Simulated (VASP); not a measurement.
OSZICAR of a VASP run on LiMg₃₁O₃₂:

File OSZICAR:
```
       N       E                     dE             d eps       ncg     rms          rms(c)
DAV:   1    -0.452188662192E+03   -0.45219E+03   -0.78200E+00   640   0.793E+00    0.164E+00
DAV:   2    -0.452252965365E+03   -0.64303E-01   -0.15569E-01   696   0.927E-01    0.105E+00
DAV:   3    -0.452237935692E+03    0.15030E-01   -0.11630E-02   720   0.250E-01    0.698E-01
DAV:   4    -0.452254527570E+03   -0.16592E-01   -0.60513E-03   712   0.221E-01    0.772E-01
DAV:   5    -0.452332647678E+03   -0.78120E-01   -0.17854E-02   744   0.466E-01    0.763E-01
DAV:   6    -0.452357730654E+03   -0.25083E-01   -0.18366E-02   720   0.476E-01    0.452E-01
DAV:   7    -0.452356282003E+03    0.14487E-02   -0.45262E-03   720   0.220E-01    0.270E-01
DAV:   8    -0.452355597704E+03    0.68430E-03   -0.70817E-04   696   0.880E-02    0.155E-01
DAV:   9    -0.452355353790E+03    0.24391E-03   -0.30184E-04   712   0.522E-02    0.833E-02
DAV:  10    -0.452355290251E+03    0.63539E-04   -0.95344E-05   696   0.265E-02    0.456E-02
DAV:  11    -0.452355274414E+03    0.15836E-04   -0.44813E-05   528   0.161E-02    0.254E-02
DAV:  12    -0.452355272634E+03    0.17808E-05   -0.24013E-05   368   0.106E-02
   1 F= -.45235527E+03 E0= -.45235527E+03  d E =-.456840E-11  mag=     1.0000
```

Problem. Which electronic solver shows in the log?

Solution. It is blocked Davidson (ALGO = Normal, or the opening steps of other solvers). The INCAR had ALGO = Normal.

Problem. How was spin treated?

Solution. Collinear spin (ISPIN = 2): the summary line carries one mag value, 1.00 μB in the cell.

Problem. Can the final energy be trusted as converged?

Solution. The run converged. It stopped with EDIFF = 1E-5, NELM = 50 (HSE06 screened hybrid, plane waves, VASP's PBE PAW potentials (set 64)).  The supercell is sampled at Γ alone, which is coarse: total energies, pressure and levels can be off, energies of defects by several tenths of an eV.

The cell is a supercell with a defect, built from MgO (rock salt): Li_Mg. The cell's shape comes from a PBE relaxation. The total moment is imposed (NUPDOWN = 1), which fits the one hole that Li leaves. In this run the hole is spread thinly over the oxygens, whereas in real Li-doped MgO it sits on one oxygen beside Li, so the energy is that of a delocalised state and not of the ground state.
